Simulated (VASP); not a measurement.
Level of theory: PBE GGA, VASP's PBE PAW potentials (set 64) (plane waves; VASP 6.6.1).

VASP input:

File POSCAR:
```
TlBr
1
    4.0698000000     0.0000000000     0.0000000000
    0.0000000000     4.0698000000     0.0000000000
    0.0000000000     0.0000000000     4.0698000000
Tl Br
1 1
Direct
  0.0000000000   0.0000000000   0.0000000000
  0.5000000000   0.5000000000   0.5000000000
```

### INCAR
```
# general
SYSTEM  = TlBr
PREC    = Accurate
ENCUT   = 400
LREAL   = .FALSE.
LASPH   = .TRUE.

# electronic loop
EDIFF   = 1E-6
NELM    = 100   # most electronic steps
ALGO    = Normal
LMAXMIX = 4

# smearing
ISMEAR  = 0   # Gaussian
SIGMA   = 0.05

# functional
GGA     = PE   # PBE

# ions
ISIF    = 2   # forces and stress, cell fixed

# output
LWAVE   = .FALSE.
LCHARG  = .FALSE.
```

### KPOINTS
```
Automatic mesh
0
Gamma
11 11 11
0 0 0
```

POTCAR, in this order: Tl_d Br (PBE.64 set). Program: vasp_std.

What does the run give for the energy per atom (σ→0)?

```
Property                        Value
---------------------  --------------
energy per atom (σ→0)  -2.772 eV/atom
```

File OSZICAR:
```
...
DAV:   7    -0.554412599605E+01    0.30624E-01   -0.16919E-01  1628   0.193E+00    0.824E-01
DAV:   8    -0.554501166874E+01   -0.88567E-03   -0.21230E-02  1730   0.103E+00    0.142E-01
DAV:   9    -0.554471111097E+01    0.30056E-03   -0.22123E-03  1832   0.260E-01    0.854E-02
DAV:  10    -0.554488882518E+01   -0.17771E-03   -0.46416E-04  1622   0.117E-01    0.270E-02
DAV:  11    -0.554488087505E+01    0.79501E-05   -0.56653E-05  1796   0.523E-02    0.614E-03
DAV:  12    -0.554488203542E+01   -0.11604E-05   -0.42860E-06  1662   0.143E-02    0.263E-03
DAV:  13    -0.554488214133E+01   -0.10591E-06   -0.23713E-07   916   0.320E-03
   1 F= -.55448821E+01 E0= -.55448821E+01  d E =-.353534E-13
```

The compound is TlBr in the CsCl type structure. The cell was not relaxed at this level. The run is one of a series of settings (KPOINTS 11×11×11 Γ-centred mesh against the base run), some of them coarse on purpose.
